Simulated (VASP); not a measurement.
Data:

```xyz
2
Lattice="3.2500 0.0000 0.0000 0.0000 3.2500 0.0000 0.0000 0.0000 3.2500" Properties=species:S:1:pos:R:3 pbc="T T T"
In     1.6250     1.6250     1.6250
Pd     0.0000     0.0000     0.0000
```

All values below come from vdW-DF2, VASP's PBE PAW potentials (set 64) (plane waves; VASP). Settings: 520 eV cut-off, 10×10×10 Γ-centred mesh, first-order Methfessel-Paxton smearing of 0.10 eV, potentials In_d Pd.

Energy and stress use the plane-wave basis of the starting cell.

Question: The ions, cell shape and volume are relaxed. Which structure does the run end with?

Answer: 
```xyz
2
Lattice="3.4377 0.0000 0.0000 0.0000 3.4377 0.0000 0.0000 0.0000 3.4377" Properties=species:S:1:pos:R:3 pbc="T T T"
In     1.7188     1.7188     1.7188
Pd     0.0000     0.0000     0.0000
```
Space group Pm-3m (221), at a tolerance of 0.03 Å.

Question: How do energy and volume change from the first to the last step?

Answer: The energy (σ→0) changes by -161.1 meV/atom and the volume by +18.3 %, in 3 ionic steps.

The compound is PdIn in the CsCl type structure. This run relaxes it. Symmetry was kept, so distortions that lower it aren't found. The electron count is odd and the run is not spin-polarised, which forces a metal.
